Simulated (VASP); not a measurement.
OSZICAR of a VASP run on InN:

**OSZICAR**
```
       N       E                     dE             d eps       ncg     rms          rms(c)
DAV:   1    -0.612828950486E+02   -0.61283E+02   -0.49390E-05  2096   0.392E-02    0.788E-03
DAV:   2    -0.612828929912E+02    0.20574E-05   -0.11416E-05  1832   0.243E-02    0.460E-03
DAV:   3    -0.612828923574E+02    0.63376E-06   -0.16204E-06  1136   0.740E-03    0.313E-03
DAV:   4    -0.612828921632E+02    0.19426E-06   -0.94554E-07  1016   0.719E-03
   1 F= -.61282892E+02 E0= -.61282892E+02  d E =-.151516E-10
```

**Question.** Which electronic solver shows in the log?

**Answer.** It is blocked Davidson (ALGO = Normal, or the opening steps of other solvers). The INCAR had ALGO = Normal.

**Question.** Can the final energy be trusted as converged?

**Answer.** The run converged. It stopped with EDIFF = 1E-6, NELM = 100 (PBE GGA, plane waves, VASP's PBE PAW potentials (set 64)).

The cell is a thin slab with vacuum, built from InN (zinc blende, a metastable form; wurtzite is the usual one): (110) face.
